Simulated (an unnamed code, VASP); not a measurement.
**CsAg3O2 in VASP and in the unnamed code**

```
Cs Ag O
1.0
     5.85153    0.00000    0.00000
    -2.92577    5.06758    0.00000
     0.00000    0.00000    4.43595
Cs Ag O
1 3 2
Direct
  0.00000 0.00000 0.00000
  0.00000 0.50000 0.50000
  0.50000 0.50000 0.50000
  0.50000 0.00000 0.50000
  0.66667 0.33333 0.00000
  0.33333 0.66667 0.00000
```

Change from the starting cell: species swapped into the TbAl3Cu2 type (P6/mmm, No. 191).

Alike in both runs: task relaxation of cell and atoms; functional PBE; k mesh 3 × 3 × 4; occupations gaussian, width 0.1 eV; no spin polarisation.

|  | VASP | unnamed code |
| --- | --- | --- |
| version | VASP 6.6.1 | unnamed code |
| potentials or method | VASP PAW PBE potentials, release 64 (Cs_sv, Ag, O) | scalar-relativistic, plane waves, PAW |
| plane-wave cutoff (eV) | 600 | 420 |
| valence electrons in the cell | 54 | 78 |

The unnamed code gave:

- relaxed volume (Å³/atom): 18.38
- relaxed cell length with the largest relative difference (Å): 6.002
- energy change over the relaxation (meV/atom): -240

Task: What did VASP give for the same quantities?

Result: Relaxed volume (Å³/atom): 18.41; relaxed cell length with the largest relative difference (Å): 6.009; energy change over the relaxation (meV/atom): -241.

The two sets of potentials don't hold the same shells in valence.

Caveats: the volume moved by over 15 % (VASP).

Cost of the runs:

- unnamed code: 18 s of wall time on 1 thread of an Intel Xeon 6975P-C (Granite Rapids), started by `dft run input.yaml --threads 1 --pin off --max-ram 2048MiB --backend cpu --events-out ev --progress --plain --runs-dir out`.

Each time is that of a single run on a shared host, so it is rough. The unnamed code's time covers its whole relaxation, of 9 steps. The unnamed code was a development build.
